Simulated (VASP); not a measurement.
# Na3Ca (Pm-3m) in VASP: relaxation of volume and atoms at fixed shape with r2SCAN

Aim: the relaxation of volume and atoms at fixed shape of Na3Ca with r2SCAN.

Program: VASP 6.6.1. These are calculated values, not measurements. Logs are shortened: lines on timing, memory, paths and dates and some standing lists are left out, and cuts for length are marked.

**1. The cell of the first run**

Symmetry: Pm-3m, No. 221, cubic system. Conventional cell: a = 5.440 Å, b = 5.440 Å, c = 5.440 Å, α = 90.00°, β = 90.00°, γ = 90.00°. Na (site symmetry 4/mmm) has 8 Na at 3.85 Å and 4 Ca at 3.85 Å within 5.1 Å. Within 5.1 Å of Ca (site symmetry m-3m) lie 12 Na at 3.85 Å.

**2. Relaxation of volume and atoms at fixed shape, r2SCAN**

The input, POSCAR:

```
Na3Ca
1.0
    5.4400000000      0.0000000000      0.0000000000
    0.0000000000      5.4400000000      0.0000000000
    0.0000000000      0.0000000000      5.4400000000
Na Ca
3 1
Direct
    0.0000000000      0.0000000000      0.0000000000
    0.0000000000      0.5000000000      0.5000000000
    0.5000000000      0.0000000000      0.5000000000
    0.5000000000      0.5000000000      0.0000000000
```

The input, INCAR.step1:

```
SYSTEM = Na3Ca
  ALGO = Normal
  EDIFF = 1E-4
  ENCUT = 600
  GGA = PE
  ISMEAR = 0
  LASPH = .True.
  LCHARG = .False.
  LREAL = .False.
  LWAVE = .True.
  NELM = 80
  PREC = Accurate
  SIGMA = 0.1
```

The input, INCAR.step2:

```
SYSTEM = Na3Ca
  ALGO = Normal
  EDIFF = 1E-6
  EDIFFG = -0.01
  ENCUT = 600
  IBRION = 2
  ISIF = 8
  ISMEAR = 0
  ISTART = 1
  LASPH = .True.
  LCHARG = .False.
  LMIXTAU = .True.
  LREAL = .False.
  LWAVE = .False.
  METAGGA = R2SCAN
  NELM = 80
  NSW = 80
  PREC = Accurate
  SIGMA = 0.1
```

The input, KPOINTS:

```
k-points
0
Gamma
  4 4 4
  0 0 0
```

Potentials or basis: VASP PAW PBE potentials, release 64 (Na_pv, Ca_sv).

Started as:

```console
$ cat potpaw_PBE.64/Na_pv/POTCAR potpaw_PBE.64/Ca_sv/POTCAR > POTCAR
$ cp INCAR.step1 INCAR
$ mpirun -np 1 vasp_std > vasp.out
$ cp INCAR.step2 INCAR
$ mpirun -np 1 vasp_std > vasp.out
```

OUTCAR:

```text
SYSTEM = Na3Ca
   EDIFF = 1E-6
   EDIFFG = -0.01
   ENCUT = 600
   IBRION = 2
   ISIF = 8
   ISMEAR = 0
   ISTART = 1
   LASPH = .True.
   LREAL = .False.
   METAGGA = R2SCAN
   NELM = 80
   NSW = 80
   PREC = Accurate

 ion  position               nearest neighbor table
   1  0.000  0.000  0.000-
   2  0.000  0.500  0.500-
   3  0.500  0.000  0.500-
   4  0.500  0.500  0.000-

  LATTYP: Found a simple cubic cell.
 ALAT       =     5.4400000000

  Lattice vectors:

 A1 = (   5.4400000000,   0.0000000000,   0.0000000000)
 A2 = (   0.0000000000,   5.4400000000,   0.0000000000)
 A3 = (   0.0000000000,   0.0000000000,   5.4400000000)

Analysis of symmetry for initial positions (statically):
=====================================================================
 Subroutine PRICEL returns:
 Original cell was already a primitive cell.

 Routine SETGRP: Setting up the symmetry group for a
 simple cubic supercell.

 Subroutine GETGRP returns: Found 48 space group operations
 (whereof 16 operations were pure point group operations)
 out of a pool of 48 trial point group operations.

The static configuration has the point symmetry D_4h.
 The point group associated with its full space group is O_h .

Analysis of symmetry for dynamics (positions and initial velocities):
=====================================================================
 Subroutine PRICEL returns:
 Original cell was already a primitive cell.

 Routine SETGRP: Setting up the symmetry group for a
 simple cubic supercell.

 Subroutine GETGRP returns: Found 48 space group operations
 (whereof 16 operations were pure point group operations)
 out of a pool of 48 trial point group operations.

The dynamic configuration has the point symmetry D_4h.
 The point group associated with its full space group is O_h .

 Subroutine INISYM returns: Found 48 space group operations
 (whereof 16 operations are pure point group operations),
 and found     1 'primitive' translations

----------------------------------------------------------------------------------------

                                     Primitive cell

  volume of cell :     160.9892

  direct lattice vectors                    reciprocal lattice vectors
     5.440000000  0.000000000  0.000000000     0.183823529  0.000000000  0.000000000
     0.000000000  5.440000000  0.000000000     0.000000000  0.183823529  0.000000000
     0.000000000  0.000000000  5.440000000     0.000000000  0.000000000  0.183823529

  length of vectors
     5.440000000  5.440000000  5.440000000     0.183823529  0.183823529  0.183823529

  position of ions in fractional coordinates (direct lattice)
     0.000000000  0.000000000  0.000000000
     0.000000000  0.500000000  0.500000000
     0.500000000  0.000000000  0.500000000
     0.500000000  0.500000000  0.000000000

  ion indices of the primitive-cell ions
   primitive index   ion index
                 1           1
                 2           2
                 3           3
                 4           4

----------------------------------------------------------------------------------------

 KPOINTS: k-points

Automatic generation of k-mesh.
 Grid dimensions read from file:
 generate k-points for:    4    4    4

 Generating k-lattice:

  Cartesian coordinates                     Fractional coordinates (reciprocal lattice)
     0.045955882  0.000000000  0.000000000     0.250000000  0.000000000  0.000000000
     0.000000000  0.045955882  0.000000000     0.000000000  0.250000000  0.000000000
     0.000000000  0.000000000  0.045955882     0.000000000  0.000000000  0.250000000

  Length of vectors
     0.045955882  0.045955882  0.045955882

  Shift w.r.t. Gamma in fractional coordinates (k-lattice)
     0.000000000  0.000000000  0.000000000

 Subroutine IBZKPT returns following result:
 ===========================================

 Found     10 irreducible k-points:

 Following reciprocal coordinates:
            Coordinates               Weight
  0.000000  0.000000  0.000000      1.000000
  0.250000  0.000000  0.000000      6.000000
  0.500000  0.000000  0.000000      3.000000
  0.250000  0.250000  0.000000     12.000000
  0.500000  0.250000  0.000000     12.000000
  0.500000  0.500000  0.000000      3.000000
  0.250000  0.250000  0.250000      8.000000
  0.500000  0.250000  0.250000     12.000000
  0.500000  0.500000  0.250000      6.000000
  0.500000  0.500000  0.500000      1.000000
   k-points           NKPTS =     10   k-points in BZ     NKDIM =     10   number of bands    NBANDS=     19
   number of dos      NEDOS =    301   number of ions     NIONS =      4
   total plane-waves  NPLWV = 110592
   dimension x,y,z NGX =    48 NGY =   48 NGZ =   48
   dimension x,y,z NGXF=    96 NGYF=   96 NGZF=   96
   ions per type =               3   1
   NGX,Y,Z   is equivalent  to a cutoff of  14.67, 14.67, 14.67 a.u.
   NGXF,Y,Z  is equivalent  to a cutoff of  29.34, 29.34, 29.34 a.u.
 SYSTEM =  Na3Ca
   PREC   = accura    normal or accurate (medium, high low for compatibility)
   ISTART =      1    job   : 0-new  1-cont  2-samecut
   ICHARG =      0    charge: 1-file 2-atom 10-const
   ISPIN  =      1    spin polarized calculation?
   LNONCOLLINEAR =      F non collinear calculations
   LSORBIT =      F    spin-orbit coupling
   LASPH  =      T    aspherical Exc in radial PAW
   ENCUT  =  600.0 eV  44.10 Ry    6.64 a.u.  10.87 10.87 10.87*2*pi/ulx,y,z
   NELM   =     80;   NELMIN=  2; NELMDL=  0     # of ELM steps
   EDIFF  = 0.1E-05   stopping-criterion for ELM
   LREAL  =      F    real-space projection
   EDIFFG = -.1E-01   stopping-criterion for IOM
   NSW    =     80    number of steps for IOM
   IBRION =      2    ionic relax: 0-MD 1-quasi-New 2-CG
   NFREE  =      1    steps in history (QN), initial steepest desc. (CG)
   ISIF   =      8    stress and relaxation
   ISYM   =      2    0-nonsym 1-usesym 2-fastsym
   POTIM  = 0.5000    time-step for ionic-motion
   TEBEG  =    0.0;   TEEND  =   0.0 temperature during run
   PSTRESS=    0.0 pullay stress
   NELECT =      31.0000    total number of electrons
   NUPDOWN=      -1.0000    fix difference up-down
   EMIN   =  10.00;   EMAX   =-10.00  energy-range for DOS
   EFERMI =   0.00;   METHOD = LEGACY
   ISMEAR =     0;   SIGMA  =   0.10  broadening in eV -4-tet -1-fermi 0-gaus
   EFERMI_NEDOS =   21; number of points for ismear=-14 and -15
   IALGO  =     38    algorithm
   IMIX   =      4    mixing-type and parameters
     AMIX     =   0.40;   BMIX     =  1.00
     AMIX_MAG =   1.60;   BMIX_MAG =  1.00
  volume/ion in A,a.u.               =      40.25       271.60
  Fermi-wavevector in a.u.,A,eV,Ry     =   0.945358  1.786468 12.159561  0.893703
  Thomas-Fermi vector in A             =   2.073252
   LORBIT       =      0    0 simple, 1 ext, 2 COOP (PROOUT), +10 PAW based schemes
   METAGGA = R2SCAN    functional components
   LHFCALC =     F    Hartree Fock is set to
   AEXX    =    0.0000 exact exchange contribution
   IVDW    =     0    specifies the selected vdW correction
   LEPSILON=     F    determine dielectric tensor
   LRPA    =     F    only Hartree local field effects (RPA)
 conjugate gradient relaxation of ions
 non-spin polarized calculation
 Gauss-broadening in eV      SIGMA  =   0.10
  energy-cutoff  :      600.00
  volume of cell :      160.99
 maximum number of plane-waves:      5449
 NGX is ok and might be reduce to    48
   NGX = 21   NGY = 21   NGZ = 21

--------------------------------------- Ionic step        1  -------------------------------------------

 number of electron      31.0000030 magnetization

 Free energy of the ion-electron system (eV)
  ---------------------------------------------------
  ext. energy  EPLUGINS =         0.00000000
  ---------------------------------------------------
  free energy    TOTEN  =       -17.40545962 eV

  energy without entropy =      -17.39171757  energy(sigma->0) =      -17.39858859

------------------------ aborting loop because EDIFF is reached ----------------------------------------

  FORCE on cell =-STRESS in cart. coord.  units (eV):
  Direction    XX          YY          ZZ          XY          YZ          ZX
  --------------------------------------------------------------------------------------
  -------------------------------------------------------------------------------------
  Total       -0.3551299     -0.3551299     -0.3551299      0.0000000     -0.0000000     -0.0000000
  in kB       -3.5342813     -3.5342813     -3.5342813      0.0000000     -0.0000000     -0.0000000
  external PRESSURE =      -3.5342813 kB  Pullay stress =       0.0000000 kB

 VOLUME and BASIS-vectors are now :
 -----------------------------------------------------------------------------
  energy-cutoff  :      600.00
  volume of cell :      160.99
      direct lattice vectors                 reciprocal lattice vectors
     5.440000000  0.000000000  0.000000000     0.183823529  0.000000000  0.000000000
     0.000000000  5.440000000  0.000000000     0.000000000  0.183823529  0.000000000
     0.000000000  0.000000000  5.440000000     0.000000000  0.000000000  0.183823529
[... 77 lines left out ...]
 POSITION                                       TOTAL-FORCE (eV/Angst)
 -----------------------------------------------------------------------------------
      0.00000      0.00000      0.00000         0.000000      0.000000      0.000000
      0.00000      2.70275      2.70275         0.000000      0.000000      0.000000
      2.70275      0.00000      2.70275         0.000000      0.000000      0.000000
      2.70275      2.70275      0.00000         0.000000      0.000000      0.000000
 -----------------------------------------------------------------------------------
    total drift:                                0.000000      0.000000     -0.000000

  FREE ENERGIE OF THE ION-ELECTRON SYSTEM (eV)
  ---------------------------------------------------
  free  energy   TOTEN  =       -17.4111141440 eV

  energy  without entropy=      -17.3977580396  energy(sigma->0) =      -17.40443609

--------------------------------------- Ionic step        4  -------------------------------------------

 number of electron      31.0000005 magnetization

 Free energy of the ion-electron system (eV)
  ---------------------------------------------------
  ext. energy  EPLUGINS =         0.00000000
  ---------------------------------------------------
  free energy    TOTEN  =       -17.41274094 eV

  energy without entropy =      -17.39963065  energy(sigma->0) =      -17.40618579

 E-fermi :   0.6986     XC(G=0):  -7.2637

 val. band max:        0.6450741234   @ k =   0.2500   0.2500   0.2500
 cond. band min:       0.8018396832   @ k =   0.2500   0.2500   0.2500
 fundamental gap:      0.1567655598
 Fermi energy:         0.6986314473

 k-point     1 :       0.0000    0.0000    0.0000
  band No.  band energies     occupation
      1     -43.9491      2.00000
      2     -24.9847      2.00000
      3     -24.9847      2.00000
      4     -24.9847      2.00000
      5     -24.9690      2.00000
      6     -24.9690      2.00000
[... 11 lines left out ...]
     18       2.2986      0.00000
     19       2.2986      0.00000
[... 218 lines left out ...]
 POSITION                                       TOTAL-FORCE (eV/Angst)
 -----------------------------------------------------------------------------------
      0.00000      0.00000      0.00000         0.000000      0.000000      0.000000
      0.00000      2.69156      2.69156         0.000000      0.000000      0.000000
      2.69156      0.00000      2.69156         0.000000      0.000000      0.000000
      2.69156      2.69156      0.00000         0.000000      0.000000      0.000000
 -----------------------------------------------------------------------------------
    total drift:                                0.000000      0.000000     -0.000000

  FREE ENERGIE OF THE ION-ELECTRON SYSTEM (eV)
  ---------------------------------------------------
  free  energy   TOTEN  =       -17.4127409363 eV

  energy  without entropy=      -17.3996306491  energy(sigma->0) =      -17.40618579

 reached required accuracy - stopping structural energy minimisation
```

Wall time 6.2 min (1 thread of Intel Xeon Platinum 8488C (Sapphire Rapids), shared host); peak memory 0.38 GiB.

What came out:

- Free energy: -17.4127 eV
- Relaxed volume: 39.00 Å³/atom
- Relaxed cell: a = 5.383 Å, b = 5.383 Å, c = 5.383 Å, α = 90.00°, β = 90.00°, γ = 90.00°
- Space group after relaxing (to 0.1 Å): Pm-3m (No. 221)
- Energy gained by relaxing: 1.8 meV/atom
- Ionic steps: 4
- Pressure after relaxing: 0.0 GPa
- Band gap on the k mesh: zero (an odd number of electrons rules out a gap without spin polarisation)

The path:
```tsv
step	energy change (eV)	largest force (eV/Å)	pressure (GPa)	volume (Å³)
1	0.0000	0.0000	-0.35	160.99
2	-0.0042	0.0000	-0.23	158.93
3	-0.0057	0.0000	-0.16	157.95
4	-0.0073	0.0000	-0.03	155.99
```

Final structure:
```
Na Ca
1.0
     5.38312    0.00000    0.00000
     0.00000    5.38312    0.00000
     0.00000    0.00000    5.38312
Na Ca
3 1
Direct
  0.00000 0.00000 0.00000
  0.00000 0.50000 0.50000
  0.50000 0.00000 0.50000
  0.50000 0.50000 0.00000
```

Levels at points of the mesh, in eV from the Fermi level:
| k point | band 11 | band 12 | band 13 | band 14 | band 15 | band 16 | band 17 | band 18 | band 19 |
| --- | --- | --- | --- | --- | --- | --- | --- | --- | --- |
| (0.00, 0.00, 0.00) | -24.72 | -24.72 | -24.72 | -3.67 | 0.72 | 0.72 | 1.60 | 1.60 | 1.60 |
| (0.50, 0.00, 0.00) | -24.73 | -24.72 | -24.72 | -2.40 | -2.06 | 0.99 | 1.44 | 1.44 | 2.34 |
| (0.50, 0.50, 0.00) | -24.72 | -24.72 | -24.72 | -1.14 | -0.86 | -0.81 | -0.81 | 1.74 | 1.74 |
| (0.50, 0.50, 0.50) | -24.72 | -24.72 | -24.72 | 0.19 | 0.19 | 0.19 | 0.23 | 0.23 | 0.23 |

Caveat: the PAW data sets were made with another functional, which shifts forces and pressure a little.

The gap in the log of VASP goes by the Fermi energy; the results here count the filled bands.